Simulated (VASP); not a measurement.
VASP runs on CsCl (CsCl type) share one base input (PBE GGA, plane waves, VASP's PBE PAW potentials (set 64)) and change the settings named in each case.

**POSCAR**
```
CsCl
1
    4.1200000000     0.0000000000     0.0000000000
    0.0000000000     4.1200000000     0.0000000000
    0.0000000000     0.0000000000     4.1200000000
Cs Cl
1 1
Direct
  0.0000000000   0.0000000000   0.0000000000
  0.5000000000   0.5000000000   0.5000000000
```

### KPOINTS
```
Automatic mesh
0
Gamma
5 5 5
0 0 0
```

### INCAR
```
SYSTEM = CsCl
PREC = Accurate; ENCUT = 550; LREAL = .FALSE.
LASPH = .TRUE.
EDIFF = 1E-7; NELM = 100; ALGO = Normal
LMAXMIX = 4
ISMEAR = 0; SIGMA = 0.05
GGA = PE
ISIF = 2
LWAVE = .FALSE.; LCHARG = .FALSE.
```

POTCAR, in this order: Cs_sv Cl (PBE.64 set). Program: vasp_std.

```tsv
change	electronic steps
base run	14
LOPTICS = .TRUE., NBANDS = 9, NEDOS = 601	14
LOPTICS = .TRUE., NBANDS = 10, NEDOS = 601	14
LOPTICS = .TRUE., NBANDS = 12, NEDOS = 601	14
LOPTICS = .TRUE., NBANDS = 16, NEDOS = 601	13
LOPTICS = .TRUE., NBANDS = 24, NEDOS = 601	13
LOPTICS = .TRUE., NBANDS = 40, NEDOS = 601	13
LOPTICS = .TRUE., NBANDS = 72, NEDOS = 601	13
LOPTICS = .TRUE., NBANDS = 136, NEDOS = 601	13
```

The compound is CsCl in the CsCl type structure. The cell was not relaxed at this level.
